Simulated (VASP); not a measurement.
```
LiCl
1.0
    0.00000     2.57000     2.57000
    2.57000     0.00000     2.57000
    2.57000     2.57000     0.00000
Li Cl
1 1
Direct
  0.00000   0.00000   0.00000
  0.50000   0.50000   0.50000
```

The base run (VASP): PBE GGA, plane waves, VASP's PBE PAW potentials (set 64). Run with 520 eV cut-off, 8×8×8 Γ-centred mesh, Gaussian smearing of 0.050 eV, potentials Li_sv Cl.

One setting is varied; ΔE counts from ENCUT = 750. VASP corrects the total energy for the cut-off error in the free atoms' kinetic energy. Far below convergence this overcorrects, so ΔE can be negative there, though a plain variational energy would rise as the cut-off is lowered. The base run took about 7 core-seconds. The timings are rough (shared machines, no repeats); factors under 2 mean little.

The pressure holds a Pulay error that shrinks as the cut-off is raised, as the column shows.

```
setting      cost over the base run  electronic steps  ΔE (meV/atom)  pressure (GPa)
-----------  ----------------------  ----------------  -------------  --------------
ENCUT = 250                     ___                12            ___             ___
ENCUT = 300    within a factor of 2                12         -311.3           -2.85
base run                  reference                13           -1.2            0.09
ENCUT = 550    within a factor of 2                13           -1.0            0.10
ENCUT = 600    within a factor of 2                12           -1.1            0.11
ENCUT = 650    within a factor of 2                12           -0.7            0.09
ENCUT = 750    within a factor of 2                11            0.0            0.10
ENCUT = 700    within a factor of 2                12           -0.4            0.10
```

Question: Complete the blanks.

Answer: 
- ENCUT = 250, cost over the base run: about 1/2
- ENCUT = 250, ΔE (meV/atom): -902.9
- ENCUT = 250, pressure (GPa): -4.84

Left out are runs that failed, have no time on record or changed the cell.

The compound is LiCl in the rock salt structure. The cell was not relaxed at this level.
